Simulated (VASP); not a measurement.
**MoS₂/MoSe₂ bilayer (MoSeS): computed properties**

The numbers are results of LDA (Ceperley-Alder, Perdew-Zunger), VASP's LDA PAW potentials (set 64) (plane waves; VASP), not measurements.

```
Property                                                                                                               Value
-----------------------------------------------  ---------------------------------------------------------------------------
space group                                                                                                       P3m1 (156)
cell                                             a = 3.181 Å, b = 3.181 Å, c = 20.876 Å, α = 90.00°, β = 90.00°, γ = 120.00°
band gap (over mesh and band path)                                                                                   0.89 eV
smallest direct gap (over mesh and band path)                                                                        1.00 eV
band-edge character without spin-orbit coupling                                                             indirect, Γ to K
band gap with spin-orbit coupling                                                                                    0.88 eV
```

```
CELL_PARAMETERS angstrom
      3.18139     0.00000     0.00000
     -1.59070     2.75517     0.00000
      0.00000     0.00000    20.87589
ATOMIC_POSITIONS crystal
  Mo 0.33333 0.66667 0.15327
  Mo 0.66667 0.33333 0.44858
  Se 0.33333 0.66667 0.52922
  Se 0.33333 0.66667 0.36777
  S  0.66667 0.33333 0.07994
  S  0.66667 0.33333 0.22681
```

The cell holds vacuum, so volume and density refer to the whole cell. The cell holds a wide vacuum, so values per volume refer to the whole cell.

The cell is one MoS₂ layer stacked on one MoSe₂ layer, with vacuum (not a Janus MoSSe monolayer), built from a database entry that may be metastable or hypothetical.
